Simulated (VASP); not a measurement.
KMgF$_{3}$ (cubic perovskite) is relaxed at rising pressure, each step from the one before. Symmetry mostly holds the structure type, and other phases were not tried. The k-mesh is the same at every pressure shown.

```xyz
5
Lattice="3.8964 0.0000 0.0000 0.0000 3.8964 0.0000 0.0000 0.0000 3.8964" Properties=species:S:1:pos:R:3 pbc="T T T"
K      0.0000     0.0000     0.0000
Mg     1.9482     1.9482     1.9482
F      1.9482     0.0000     1.9482
F      0.0000     1.9482     1.9482
F      1.9482     1.9482     0.0000
```

Calculation: LDA (Ceperley-Alder, Perdew-Zunger), VASP's LDA PAW potentials (set 64) (plane waves; VASP 6.6.1). Numerical set-up: 620 eV cut-off, 6×6×6 Γ-centred mesh, Gaussian smearing of 0.050 eV, potentials K_sv Mg F.

```tsv
P (GPa)	V (Å³/atom)	H − H(0) (eV/atom)	space group	gap on the mesh (eV)	k-mesh
0	11.83	0.000	Pm-3m	7.50	6×6×6
5	11.22	0.361	Pm-3m	7.94	6×6×6
10	10.78	0.706	Pm-3m	8.31	6×6×6
20	10.11	1.359	Pm-3m	8.93	6×6×6
30	9.61	1.975	Pm-3m	9.45	6×6×6
45	9.04	2.849	Pm-3m	10.07	6×6×6
```

Pressures at which the relaxation failed are left out.
